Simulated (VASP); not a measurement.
All values below come from LDA (Ceperley-Alder, Perdew-Zunger), VASP's LDA PAW potentials (set 64) (plane waves; VASP).

VASP input:

**INCAR**
```
SYSTEM = ZnS
PREC = Accurate
ENCUT = 500
EDIFF = 1E-6
NELM = 100
ALGO = Normal
LREAL = .FALSE.
LASPH = .TRUE.
ISMEAR = 0
SIGMA = 0.05
LMAXMIX = 4
LWAVE = .FALSE.
LCHARG = .FALSE.
IBRION = 2
ISIF = 3
NSW = 30
EDIFFG = -0.01
LATTICE_CONSTRAINTS = .FALSE. .FALSE. .TRUE.
```

**KPOINTS**
```
K-points
0
G
  6 6 4
```

### POSCAR
```
ZnS
1.0
  3.6736934923   0.0000000000   0.0000000000
  0.0000000000   3.6736934923   0.0000000000
  0.0000000000   0.0000000000   5.4253362090
Zn S
2 2
Cart
  0.0000000000   0.0000000000   0.0000000000
  1.8368467461   1.8368467461   2.7126681045
  1.8368467461   0.0000000000   1.3563340523
  0.0000000000   1.8368467461   4.0690021567
```

POTCAR, in this order: Zn S (LDA.64 set). Program: vasp_std.

What VASP printed:

**OSZICAR**
```
       N       E                     dE             d eps       ncg     rms          rms(c)
DAV:   1     0.229205894274E+03    0.22921E+03   -0.17633E+04  1320   0.196E+03
DAV:   2     0.405337918644E+01   -0.22515E+03   -0.21998E+03  1374   0.376E+02
DAV:   3    -0.168093609328E+02   -0.20863E+02   -0.20784E+02  1554   0.118E+02
DAV:   4    -0.172713433297E+02   -0.46198E+00   -0.46148E+00  1536   0.182E+01
DAV:   5    -0.172802584764E+02   -0.89151E-02   -0.89135E-02  1570   0.248E+00    0.116E+01
DAV:   6    -0.164106930194E+02    0.86957E+00   -0.21303E+00  1912   0.464E+01    0.858E+00
DAV:   7    -0.164223290194E+02   -0.11636E-01   -0.20154E+00  1374   0.870E+00    0.349E+00
DAV:   8    -0.163939687905E+02    0.28360E-01   -0.94884E-02  1782   0.339E+00    0.116E+00
DAV:   9    -0.163922955196E+02    0.16733E-02   -0.24902E-02  1824   0.217E+00    0.296E-01
DAV:  10    -0.163923424109E+02   -0.46891E-04   -0.73805E-04  1604   0.363E-01    0.193E-01
DAV:  11    -0.163923609211E+02   -0.18510E-04   -0.91118E-05  1568   0.111E-01    0.767E-02
DAV:  12    -0.163923565903E+02    0.43308E-05   -0.15327E-05  1652   0.363E-02    0.180E-02
DAV:  13    -0.163923567631E+02   -0.17279E-06   -0.50915E-07   816   0.718E-03
   1 F= -.16392357E+02 E0= -.16392357E+02  d E =-.163924E+02
```

**OUTCAR**
```
------------------------ aborting loop because EDIFF is reached ----------------------------------------
  FORCE on cell =-STRESS in cart. coord.  units (eV):
  Direction    XX          YY          ZZ          XY          YZ          ZX
  --------------------------------------------------------------------------------------
  Total        1.0047206      1.0047206      0.0214862      0.0000000      0.0000000     -0.0000000
  in kB       21.9848435     21.9848435      0.4701504      0.0000000      0.0000000     -0.0000000
  external PRESSURE =      14.8132791 kB  Pullay stress =       0.0000000 kB
  volume of cell :       73.22
      direct lattice vectors                 reciprocal lattice vectors
     3.673693492  0.000000000  0.000000000     0.272205616  0.000000000  0.000000000
     0.000000000  3.673693492  0.000000000     0.000000000  0.272205616  0.000000000
     0.000000000  0.000000000  5.425336209     0.000000000  0.000000000  0.184320374
  FREE ENERGIE OF THE ION-ELECTRON SYSTEM (eV)
  ---------------------------------------------------
  free  energy   TOTEN  =       -16.3923567631 eV

  energy  without entropy=      -16.3923567631  energy(sigma->0) =      -16.39235676

 reached required accuracy - stopping structural energy minimisation
```
(Selected blocks of OUTCAR.)

The compound is ZnS in the zinc blende structure. This periodic bulk cell, without surfaces, stands for a (001) film held at an in-plane strain of -2 % and -2 % relative to the lattice constant relaxed in LDA, not the measured one.
